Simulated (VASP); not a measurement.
Method: PW91 GGA, VASP's PBE PAW potentials (set 64) (plane waves; VASP).

The input files of a VASP run:

**POSCAR**
```
PbO2
1
    5.0732332440    -0.0000000000     0.0000000000
    0.0000000000     5.0732332440     0.0000000000
    0.0000000000     0.0000000000     3.4478349384
Pb O
2 4
Direct
  1.0000000000   0.0000000000   0.0000000000
  0.5000000000   0.5000000000   0.5000000000
  0.3079910118   0.3079910118   0.0000000000
  0.8079910118   0.1920089882   0.5000000000
  0.1920089882   0.8079910118   0.5000000000
  0.6920089882   0.6920089882   0.0000000000
```

INCAR:
```
SYSTEM = PbO2
PREC = Accurate
ENCUT = 520
EDIFF = 1E-7
NELM = 100
ALGO = Normal
LREAL = .FALSE.
LASPH = .TRUE.
ISMEAR = 0
SIGMA = 0.05
GGA = 91
LMAXMIX = 4
LWAVE = .FALSE.
LCHARG = .FALSE.
LORBIT = 11
ICHARG = 11
```

File KPOINTS:
```
k-points along high-symmetry lines
10
Line-mode
Reciprocal
  0.000000   0.000000   0.000000 ! GAMMA
  0.000000   0.500000   0.000000 ! X

  0.000000   0.500000   0.000000 ! X
  0.500000   0.500000   0.000000 ! M

  0.500000   0.500000   0.000000 ! M
  0.000000   0.000000   0.000000 ! GAMMA

  0.000000   0.000000   0.000000 ! GAMMA
  0.000000   0.000000   0.500000 ! Z

  0.000000   0.000000   0.500000 ! Z
  0.000000   0.500000   0.500000 ! R

  0.000000   0.500000   0.500000 ! R
  0.500000   0.500000   0.500000 ! A

  0.500000   0.500000   0.500000 ! A
  0.000000   0.000000   0.500000 ! Z

  0.000000   0.500000   0.000000 ! X
  0.000000   0.500000   0.500000 ! R

  0.500000   0.500000   0.000000 ! M
  0.500000   0.500000   0.500000 ! A
```

POTCAR, in this order: Pb_d O (PBE.64 set). Program: vasp_std. Read from the step before: CHGCAR.

Output of the run:

**OUTCAR**
```
 ion  position               nearest neighbor table
   1  0.000  0.000  0.000-   4 2.21   5 2.21   4 2.21   5 2.21   3 2.21   6 2.21   2 3.98   2 3.98
                             2 3.98   2 3.98   2 3.98   2 3.98   2 3.98   2 3.98
   2  0.500  0.500  0.500-   3 2.21   6 2.21   3 2.21   6 2.21   5 2.21   4 2.21   1 3.98   1 3.98
                             1 3.98   1 3.98   1 3.98   1 3.98   1 3.98   1 3.98
   3  0.308  0.308  0.000-   2 2.21   2 2.21   1 2.21
   4  0.808  0.192  0.500-   1 2.21   1 2.21   2 2.21
   5  0.192  0.808  0.500-   1 2.21   1 2.21   2 2.21
   6  0.692  0.692  0.000-   2 2.21   2 2.21   1 2.21
  LATTYP: Found a simple tetragonal cell.
 ALAT       =     5.0732332440
 C/A-ratio  =     0.6796129357
 Subroutine PRICEL returns:
 Original cell was already a primitive cell.
 Subroutine GETGRP returns: Found 16 space group operations
The static configuration has the point symmetry D_2h.
 The point group associated with its full space group is D_4h.
The dynamic configuration has the point symmetry D_2h.
 Subroutine INISYM returns: Found 16 space group operations
   k-points           NKPTS =     90   k-points in BZ     NKDIM =     90   number of bands    NBANDS=     31
   number of dos      NEDOS =    301   number of ions     NIONS =      6
   total plane-waves  NPLWV =  44800
   dimension x,y,z NGX =    40 NGY =   40 NGZ =   28
   dimension x,y,z NGXF=    80 NGYF=   80 NGZF=   56
   ions per type =               2   4
   PREC   = accura    normal or accurate (medium, high low for compatibility)
   ISTART =      0    job   : 0-new  1-cont  2-samecut
   ICHARG =     11    charge: 1-file 2-atom 10-const
   ISPIN  =      1    spin polarized calculation?
   LNONCOLLINEAR =      F non collinear calculations
   LSORBIT =      F    spin-orbit coupling
   INIWAV =      1    electr: 0-lowe 1-rand  2-diag
   ENCUT  =  520.0 eV  38.22 Ry    6.18 a.u.   9.43  9.43  6.41*2*pi/ulx,y,z
   NELM   =    100;   NELMIN=  2; NELMDL= -5     # of ELM steps
   EDIFF  = 0.1E-06   stopping-criterion for ELM
   LREAL  =      F    real-space projection
   NLSPLINE    = F    spline interpolate recip. space projectors
   LMAXMIX     =    4 max onsite mixed and CHGCAR
   VOSKOWN=      0    Vosko Wilk Nusair interpolation
   EDIFFG = 0.1E-05   stopping-criterion for IOM
...
```

File OSZICAR:
```
       N       E                     dE             d eps       ncg     rms          rms(c)
DAV:   1     0.665250832878E+03    0.66525E+03   -0.26382E+04  5580   0.203E+03
DAV:   2     0.600236354232E+02   -0.60523E+03   -0.58561E+03  6064   0.548E+02
DAV:   3    -0.276264415849E+02   -0.87650E+02   -0.85456E+02  7133   0.226E+02
DAV:   4    -0.318144344069E+02   -0.41880E+01   -0.41644E+01  6555   0.517E+01
DAV:   5    -0.320118538970E+02   -0.19742E+00   -0.19736E+00  7762   0.110E+01
DAV:   6    -0.320175660775E+02   -0.57122E-02   -0.57121E-02  7186   0.176E+00
DAV:   7    -0.320177502888E+02   -0.18421E-03   -0.18421E-03  8095   0.263E-01
DAV:   8    -0.320177517480E+02   -0.14592E-05   -0.14589E-05  7216   0.274E-02
DAV:   9    -0.320177517797E+02   -0.31747E-07   -0.32319E-07  5942   0.413E-03
   1 F= -.32017752E+02 E0= -.32017114E+02  d E =-.127509E-02
```

OUTCAR:
```
 val. band max:        3.6574273067   @ k =   0.0000   0.0000   0.1111

 cond. band min:       3.6977079872   @ k =   0.1111   0.1111   0.0000



 k-point     1 :       0.0000    0.0000    0.0000
  band No.  band energies     occupation
      1     -14.2557      2.00000
      2     -14.2214      2.00000
      3     -12.6448      2.00000
      4     -12.6448      2.00000
      5     -11.7842      2.00000
      6     -11.6307      2.00000
      7     -11.5994      2.00000
      8     -11.5994      2.00000
      9     -11.4493      2.00000
     10     -11.3610      2.00000
     11     -11.3285      2.00000
     12     -11.2934      2.00000
     13     -11.2934      2.00000
     14      -9.3548      2.00000
     15      -4.2012      2.00000
     16       0.5201      2.00000
     17       0.5663      2.00000
     18       0.5663      2.00000
     19       1.4327      2.00000
     20       1.7744      2.00000
     21       1.9898      2.00000
     22       2.9636      2.00000
     23       3.0633      2.00000
     24       3.0633      2.00000
     25       3.1421      2.00000
     26       3.1421      2.00000
     27       3.7830      0.00164
     28       7.5866      0.00000
     29       9.4278      0.00000
     30       9.4278      0.00000
     31      13.2648      0.00000

 k-point     2 :       0.0000    0.0556    0.0000
  band No.  band energies     occupation
      1     -14.2484      2.00000
      2     -14.2165      2.00000
      3     -12.6797      2.00000
      4     -12.6611      2.00000
      5     -11.7457      2.00000
      6     -11.6257      2.00000
      7     -11.5991      2.00000
      8     -11.5991      2.00000
      9     -11.4482      2.00000
     10     -11.3566      2.00000
     11     -11.3292      2.00000
     12     -11.2938      2.00000
     13     -11.2938      2.00000
     14      -9.3660      2.00000
     15      -4.1823      2.00000
     16       0.3995      2.00000
     17       0.5303      2.00000
     18       0.5798      2.00000
...
```

The density is held fixed in this step, so its total energy and stress have no physical meaning. The band edges are taken only from the sampled points of the path. The 0.04 eV between them is thus no proof of a gap: the bands may cross between the points, which would make PbO2 a semimetal at this level. Unless said otherwise, spin-orbit coupling is left out, though it shifts the bands of the heavy elements here.

The compound is PbO2 in the rutile structure. It was relaxed first, which changed the volume by +6 %.
